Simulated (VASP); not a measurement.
These are r2SCAN meta-GGA, VASP's PBE PAW potentials (set 64) (plane waves; VASP) values and carry that method's errors.

The input files of a VASP run:

**INCAR**
```
ALGO = Normal
EDIFF = 1E-6
EDIFFG = -0.02
ENCUT = 620
IBRION = 2
ISIF = 3
ISMEAR = 0
LASPH = .TRUE.
LCHARG = .FALSE.
LMIXTAU = .TRUE.
LREAL = .FALSE.
LWAVE = .FALSE.
METAGGA = R2SCAN
NELM = 100
NSW = 40
PREC = Accurate
PSTRESS = 200
SIGMA = 0.05
SYSTEM = SiO2
```

### KPOINTS
```
Automatic mesh
0
Gamma
6 6 8
0 0 0
```

POSCAR:
```
SiO2
1
    4.0895985143     0.0000000000     0.0000000000
    0.0000000000     4.0895985143     0.0000000000
    0.0000000000     0.0000000000     2.6390718056
Si O
2 4
Direct
  1.0000000000   0.0000000000   0.0000000000
  0.5000000000   0.5000000000   0.5000000000
  0.3039411123   0.3039411123   0.0000000000
  0.8039411123   0.1960588877   0.5000000000
  0.1960588877   0.8039411123   0.5000000000
  0.6960588877   0.6960588877   1.0000000000
```

POTCAR, in this order: Si O (PBE.64 set). Program: vasp_std.

Q: Estimate the energy per atom (σ→0, without the pV term), band gap (on the k-mesh).

A: 
```json
{
 "energy per atom (σ→0)": "-9.774 eV/atom",
 "band gap (on the k-mesh)": "7.49 eV"
}
```

### OSZICAR
```
...
DAV:  13    -0.586433779988E+02    0.39596E-03   -0.10554E-03  2300   0.310E-01    0.559E-02
DAV:  14    -0.586443378360E+02   -0.95984E-03   -0.87485E-04  2228   0.257E-01    0.301E-02
DAV:  15    -0.586444145997E+02   -0.76764E-04   -0.81778E-05  2296   0.975E-02    0.158E-02
DAV:  16    -0.586444156249E+02   -0.10252E-05   -0.14363E-05  2156   0.532E-02    0.951E-03
DAV:  17    -0.586444192224E+02   -0.35975E-05   -0.64530E-06  2156   0.323E-02    0.558E-03
DAV:  18    -0.586444217150E+02   -0.24926E-05   -0.58480E-07  1336   0.105E-02    0.163E-03
DAV:  19    -0.586444218368E+02   -0.12190E-06   -0.10617E-07  1136   0.351E-03
   1 F= -.53134671E+02 E0= -.53134671E+02  d E =-.531347E+02
```

The compound is SiO2 in the rutile structure, stishovite, a high-pressure form. It was relaxed first under an external pressure of 20 GPa. With PSTRESS set, F and E0 on the last line of OSZICAR include the pV term, so they are enthalpies; the energy per atom comes from the total energy of -58.644 eV in the last DAV line.
